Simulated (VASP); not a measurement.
Wanted: the native input for a VASP 6.6.1 run.

- Task: single point
- Functional: PBE
- Potentials or basis: VASP PAW PBE potentials, release 64 (Rh_pv, Bi_d)
- Cutoff: 500 eV
- k mesh: 10 × 10 × 10
- Occupations: gaussian, width 0.05 eV
- Spin: no spin polarisation
- Dipole correction: no
- Further INCAR settings: ALGO = Normal; EDIFF = 1e-06; NBANDS = 22

The structure of BiRh lies in POSCAR:

```
BiRh
1.0
    0.0000000000      3.0725781930      3.0725781930
    3.0725781930      0.0000000000      3.0725781930
    3.0725781930      3.0725781930      0.0000000000
Rh Bi
1 1
Direct
    0.0000000000      0.0000000000      0.0000000000
    0.2500000000      0.2500000000      0.2500000000
```

One way to write it, as run:

INCAR

```
PREC = Accurate
ENCUT = 500
EDIFF = 1E-6
ISMEAR = 0
SIGMA = 0.05
LREAL = False
LASPH = True
NELM = 120
ALGO = Normal
ISIF = 2
LWAVE = False
LCHARG = False
GGA = PE
NBANDS = 22
GGA_COMPAT = False
```

KPOINTS

```
regular mesh
0
Gamma
  10 10 10
```

Potentials or basis: VASP PAW PBE potentials, release 64 (Rh_pv, Bi_d).

Run with:

```sh
$ cat potpaw_PBE.64/Rh_pv/POTCAR potpaw_PBE.64/Bi_d/POTCAR > POTCAR
$ mpirun -np 1 vasp_std > vasp.out
```

It gave:

| Quantity | Value |
| --- | --- |
| Pressure | -1.2 GPa |
| Band gap on the k mesh | zero (bands 15 and 16 overlap by 3.63 eV) |

Caveat: spin-orbit coupling is left out, which moves the levels of the heavy elements.

It took 67 s on 1 thread of Intel Xeon 8259CL, with other jobs on the host, peak memory 0.21 GiB.
